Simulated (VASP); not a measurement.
Output of a VASP run:

### OSZICAR
```
       N       E                     dE             d eps       ncg     rms          rms(c)
DAV:   1     0.136985820540E+03    0.13699E+03   -0.10713E+04   784   0.114E+03
DAV:   2    -0.173551962422E+02   -0.15434E+03   -0.15286E+03  1000   0.281E+02
DAV:   3    -0.243667562687E+02   -0.70116E+01   -0.70015E+01  1312   0.562E+01
DAV:   4    -0.244910795141E+02   -0.12432E+00   -0.12430E+00  1080   0.698E+00
DAV:   5    -0.244947798111E+02   -0.37003E-02   -0.37003E-02  1200   0.885E-01    0.177E+01
DAV:   6    -0.226298524112E+02    0.18649E+01   -0.75953E+00   896   0.157E+01    0.852E+00
DAV:   7    -0.225482306040E+02    0.81622E-01   -0.64093E-01  1168   0.480E+00    0.347E+00
DAV:   8    -0.225474166747E+02    0.81393E-03   -0.70492E-02  1056   0.181E+00    0.801E-01
DAV:   9    -0.225470759653E+02    0.34071E-03   -0.82360E-03  1016   0.679E-01    0.400E-01
DAV:  10    -0.225472112531E+02   -0.13529E-03   -0.16732E-03  1160   0.311E-01    0.167E-01
DAV:  11    -0.225471659860E+02    0.45267E-04   -0.17714E-04  1000   0.949E-02    0.427E-02
DAV:  12    -0.225471784770E+02   -0.12491E-04   -0.45311E-05   936   0.449E-02    0.219E-02
DAV:  13    -0.225471778431E+02    0.63392E-06   -0.28104E-06  1088   0.956E-03    0.945E-03
DAV:  14    -0.225471779449E+02   -0.10184E-06   -0.91401E-07  1056   0.555E-03    0.139E-03
DAV:  15    -0.225471779761E+02   -0.31188E-07   -0.77904E-08   968   0.169E-03    0.918E-04
DAV:  16    -0.225471780430E+02   -0.66831E-07   -0.84782E-09   728   0.593E-04    0.363E-04
DAV:  17    -0.225471780535E+02   -0.10588E-07   -0.11454E-09   608   0.220E-04    0.157E-04
DAV:  18    -0.225471780480E+02    0.55702E-08   -0.33641E-10   600   0.121E-04
   1 F= -.22547178E+02 E0= -.22547178E+02  d E =-.225472E+02
       N       E                     dE             d eps       ncg     rms          rms(c)
DAV:   1    -0.225471979215E+02   -0.19868E-04   -0.19263E-03   792   0.208E-01    0.325E-02
DAV:   2    -0.225472036600E+02   -0.57385E-05   -0.73231E-05   984   0.495E-02    0.137E-02
DAV:   3    -0.225472035346E+02    0.12540E-06   -0.12320E-06  1136   0.700E-03    0.915E-03
DAV:   4    -0.225472036339E+02   -0.99247E-07   -0.94486E-07   944   0.524E-03    0.108E-03
DAV:   5    -0.225472036077E+02    0.26180E-07   -0.12973E-07   920   0.223E-03    0.842E-04
DAV:   6    -0.225472036142E+02   -0.65634E-08   -0.12488E-08   600   0.674E-04
   2 F= -.22547204E+02 E0= -.22547204E+02  d E =-.255663E-04
       N       E                     dE             d eps       ncg     rms          rms(c)
DAV:   1    -0.225472064608E+02   -0.28531E-05   -0.11818E-03   800   0.163E-01    0.255E-02
DAV:   2    -0.225472099738E+02   -0.35130E-05   -0.44456E-05   968   0.385E-02    0.107E-02
DAV:   3    -0.225472099223E+02    0.51547E-07   -0.76011E-07  1104   0.550E-03    0.714E-03
DAV:   4    -0.225472100102E+02   -0.87920E-07   -0.59338E-07   928   0.416E-03    0.848E-04
DAV:   5    -0.225472099906E+02    0.19578E-07   -0.81970E-08   872   0.177E-03    0.660E-04
DAV:   6    -0.225472099955E+02   -0.49210E-08   -0.88323E-09   528   0.570E-04
   3 F= -.22547210E+02 E0= -.22547210E+02  d E =-.638128E-05
```

OUTCAR:
```
------------------------ aborting loop because EDIFF is reached ----------------------------------------
  FORCE on cell =-STRESS in cart. coord.  units (eV):
  Direction    XX          YY          ZZ          XY          YZ          ZX
  --------------------------------------------------------------------------------------
  Total        0.0366699      0.0366699      0.0657908      0.0000000      0.0000000      0.0000000
  in kB        0.8839171      0.8839171      1.5858674      0.0000000      0.0000000      0.0000000
  external PRESSURE =       1.1179005 kB  Pullay stress =       0.0000000 kB
  volume of cell :       66.47
      direct lattice vectors                 reciprocal lattice vectors
     1.814840804 -3.143396501  0.000000000     0.275506259 -0.159063612  0.000000000
     1.814840804  3.143396501  0.000000000     0.275506259  0.159063612  0.000000000
     0.000000000  0.000000000  5.825605220     0.000000000  0.000000000  0.171655985
 POSITION                                       TOTAL-FORCE (eV/Angst)
 -----------------------------------------------------------------------------------
     -0.00000      0.00000     -0.00000         0.000000     -0.000000      0.000000
      1.81484      1.04780      1.45180        -0.000000      0.000000     -0.000005
      1.81484     -1.04780      4.37380         0.000000     -0.000000      0.000005
 -----------------------------------------------------------------------------------
    total drift:                                0.000000     -0.000000      0.000000
  FREE ENERGIE OF THE ION-ELECTRON SYSTEM (eV)
  ---------------------------------------------------
  free  energy   TOTEN  =       -22.5472099955 eV

  energy  without entropy=      -22.5472099955  energy(sigma->0) =      -22.54721000

 reached required accuracy - stopping structural energy minimisation
```
(Selected blocks of OUTCAR.)

### POSCAR
```
ZrS2
1
    1.8148408038    -3.1433965014     0.0000000000
    1.8148408038     3.1433965014    -0.0000000000
   -0.0000000000     0.0000000000     5.8256052201
Zr S
1 2
Direct
  0.0000000000   0.0000000000   0.0000000000
  0.3333330000   0.6666670000   0.2494914822
  0.6666670000   0.3333330000   0.7505085178
```

Q: Reconstruct the remaining input files.

A: One answer among several that fit: the input of the run itself, PBEsol GGA, plane waves, VASP's PBE PAW potentials (set 64).

**INCAR**
```
SYSTEM=ZrS2
PREC=Accurate; ENCUT=400; LREAL=.False.
LASPH=.True.
EDIFF=1E-8; NELM=100; ALGO=Normal
LMAXMIX=4
ISMEAR=0; SIGMA=0.05
GGA=PS
IBRION=1; NSW=30; ISIF=2
EDIFFG=-0.001
LWAVE=.False.; LCHARG=.False.
```

File KPOINTS:
```
Automatic mesh
0
Gamma
6 6 4
0 0 0
```

POTCAR, in this order: Zr_sv S (PBE.64 set). Program: vasp_std.

Without a dispersion term in the relaxation, distances and binding between the weakly bound layers, chains or molecules are unreliable, and so is what depends on them.

The compound is ZrS2 in the 1T layered structure. This run relaxes the ions in a fixed cell. Symmetry was kept, so distortions that lower it aren't found. The start is the result of an earlier pass.
